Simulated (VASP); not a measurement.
Level of theory: PBE GGA with spin-orbit coupling, VASP's PBE PAW potentials (set 64) (plane waves; VASP 6.6.1).

VASP input:

**INCAR**
```
GGA = PE
GGA_COMPAT = .FALSE.
SIGMA = 0.1
LMAXMIX = 4
LWAVE = .FALSE.
PREC = Accurate
ISIF = 2   # forces and stress, cell fixed
ALGO = Normal
EDIFF = 1E-6   # SCF stop (eV)
LREAL = .FALSE.   # projection in real space or not
LASPH = .TRUE.   # aspherical one-centre terms
LNONCOLLINEAR = .TRUE.
SYSTEM = PbO2
NELM = 100   # most electronic steps
ISMEAR = 0   # Gaussian
MAGMOM = 18*0.0
LSORBIT = .TRUE.
ENCUT = 400   # plane-wave cut-off (eV)
LORBIT = 11
LCHARG = .FALSE.
```

### POSCAR
```
PbO2
1.0
  4.9485070000   0.0000000000   0.0000000000
  0.0000000000   4.9485070000   0.0000000000
  0.0000000000   0.0000000000   3.3772960000
Pb O
2 4
Cartesian
  0.0000000000   0.0000000000   0.0000000000
  2.4742535000   2.4742535000   1.6886480000
  1.5213195070   1.5213195070   0.0000000000
  3.4271874930   3.4271874930   0.0000000000
  0.9529339930   3.9955730070   1.6886480000
  3.9955730070   0.9529339930   1.6886480000
```

File KPOINTS:
```
kpoints
0
gamma
6 6 9
0 0 0
```

POTCAR, in this order: Pb_d O (PBE.64 set). Program: vasp_ncl.

The run wrote:

File OSZICAR:
```
       N       E                     dE             d eps       ncg     rms          rms(c)
DAV:   1     0.721944621014E+03    0.72194E+03   -0.21670E+04  6206   0.174E+03
DAV:   2     0.903675504727E+02   -0.63158E+03   -0.60772E+03  6744   0.535E+02
DAV:   3    -0.298932031332E+02   -0.12026E+03   -0.11722E+03  7452   0.262E+02
DAV:   4    -0.378482830687E+02   -0.79551E+01   -0.78607E+01  8360   0.731E+01
DAV:   5    -0.380620990465E+02   -0.21382E+00   -0.21328E+00  8336   0.129E+01    0.138E+01
DAV:   6    -0.323800762218E+02    0.56820E+01   -0.22809E+01  8900   0.588E+01    0.430E+00
DAV:   7    -0.324826862950E+02   -0.10261E+00   -0.21825E+00  7626   0.115E+01    0.276E+00
DAV:   8    -0.324729564098E+02    0.97299E-02   -0.40091E-01  9168   0.790E+00    0.108E+00
DAV:   9    -0.324480436016E+02    0.24913E-01   -0.85578E-02  9546   0.465E+00    0.274E-01
DAV:  10    -0.324483208351E+02   -0.27723E-03   -0.12985E-02  9314   0.108E+00    0.102E-01
DAV:  11    -0.324486935044E+02   -0.37267E-03   -0.12437E-03  9468   0.436E-01    0.270E-02
DAV:  12    -0.324487371026E+02   -0.43598E-04   -0.74581E-05  8746   0.101E-01    0.880E-03
DAV:  13    -0.324487382019E+02   -0.10993E-05   -0.93988E-06  8910   0.247E-02    0.882E-03
DAV:  14    -0.324487357117E+02    0.24902E-05   -0.39252E-06  6636   0.367E-02    0.227E-03
DAV:  15    -0.324487355698E+02    0.14193E-06   -0.91772E-07  4338   0.104E-02
   1 F= -.32448736E+02 E0= -.32448247E+02  d E =-.976180E-03  mag=    -0.0000     0.0000     0.0000
```

File OUTCAR:
```
------------------------ aborting loop because EDIFF is reached ----------------------------------------
  FORCE on cell =-STRESS in cart. coord.  units (eV):
  Direction    XX          YY          ZZ          XY          YZ          ZX
  --------------------------------------------------------------------------------------
  Total        2.1709187      2.1709187      3.6534923     -0.0000000      0.0000000      0.0000000
  in kB       42.0568392     42.0568392     70.7784880     -0.0000000      0.0000000      0.0000000
  external PRESSURE =      51.6307222 kB  Pullay stress =       0.0000000 kB
  volume of cell :       82.70
      direct lattice vectors                 reciprocal lattice vectors
     4.948507000  0.000000000  0.000000000     0.202081153  0.000000000  0.000000000
     0.000000000  4.948507000  0.000000000     0.000000000  0.202081153  0.000000000
     0.000000000  0.000000000  3.377296000     0.000000000  0.000000000  0.296094864
 POSITION                                       TOTAL-FORCE (eV/Angst)
 -----------------------------------------------------------------------------------
      0.00000      0.00000      0.00000         0.000000     -0.000000      0.000000
      2.47425      2.47425      1.68865         0.000000     -0.000000      0.000000
      1.52132      1.52132      0.00000        -0.076574     -0.076574      0.000000
      3.42719      3.42719      0.00000         0.076574      0.076574      0.000000
      0.95293      3.99557      1.68865         0.076574     -0.076574      0.000000
      3.99557      0.95293      1.68865        -0.076574      0.076574      0.000000
 -----------------------------------------------------------------------------------
    total drift:                               -0.000000      0.000000      0.000000
  FREE ENERGIE OF THE ION-ELECTRON SYSTEM (eV)
  ---------------------------------------------------
  free  energy   TOTEN  =       -32.4487355698 eV

  energy  without entropy=      -32.4477593899  energy(sigma->0) =      -32.44824748

 total charge

# of ion       s       p       d       tot
------------------------------------------
    1        1.024   0.816  10.051  11.891
    2        1.024   0.816  10.051  11.891
    3        1.604   3.422   0.000   5.026
    4        1.604   3.422   0.000   5.026
    5        1.604   3.422   0.000   5.026
    6        1.604   3.422   0.000   5.026
--------------------------------------------------
tot          8.466  15.318  20.102  43.886

 magnetization (x)

# of ion       s       p       d       tot
------------------------------------------
    1        0.000   0.000   0.000   0.000
    2        0.000   0.000   0.000   0.000
    3        0.000   0.000   0.000   0.000
    4        0.000   0.000   0.000   0.000
    5        0.000   0.000   0.000   0.000
    6        0.000   0.000   0.000   0.000
--------------------------------------------------
tot          0.000   0.000   0.000   0.000

 magnetization (y)

# of ion       s       p       d       tot
------------------------------------------
    1        0.000   0.000   0.000   0.000
    2        0.000   0.000   0.000   0.000
    3        0.000   0.000   0.000   0.000
    4        0.000   0.000   0.000   0.000
    5        0.000   0.000   0.000   0.000
    6        0.000   0.000   0.000   0.000
--------------------------------------------------
tot          0.000   0.000   0.000   0.000

 magnetization (z)

# of ion       s       p       d       tot
------------------------------------------
    1       -0.000  -0.000   0.000  -0.000
    2        0.000  -0.000   0.000   0.000
    3        0.000   0.000   0.000   0.000
    4        0.000   0.000   0.000   0.000
    5        0.000   0.000   0.000   0.000
    6        0.000   0.000   0.000   0.000
--------------------------------------------------
tot          0.000  -0.000   0.000  -0.000

 Ion:    1  E_soc:     -0.7338378

 Ion:    2  E_soc:     -0.7338378

 Ion:    3  E_soc:     -0.0007444

 Ion:    4  E_soc:     -0.0007444

 Ion:    5  E_soc:     -0.0007444

 Ion:    6  E_soc:     -0.0007444
```
(Selected blocks of OUTCAR.)

At this cut-off the stress carries a Pulay error, which pulls relaxed volumes low.

The structure is rutile-type PbO2 from a computed database's entry with its cell rescaled, so the pressure isn't that of the database's own cell; how it stands against other phases isn't given here. The cell was not relaxed at this level. The run is one of a series of settings (GGA_COMPAT = .FALSE., LNONCOLLINEAR = .TRUE., LSORBIT = .TRUE., MAGMOM = 0.0 0.0 0.0 0.0 0.0 0.0 0.0 0.0 0.0 0.0 0.0 0.0 0.0 0.0 0.0 0.0 0.0 0.0, program vasp_ncl against the base run), some of them coarse on purpose.
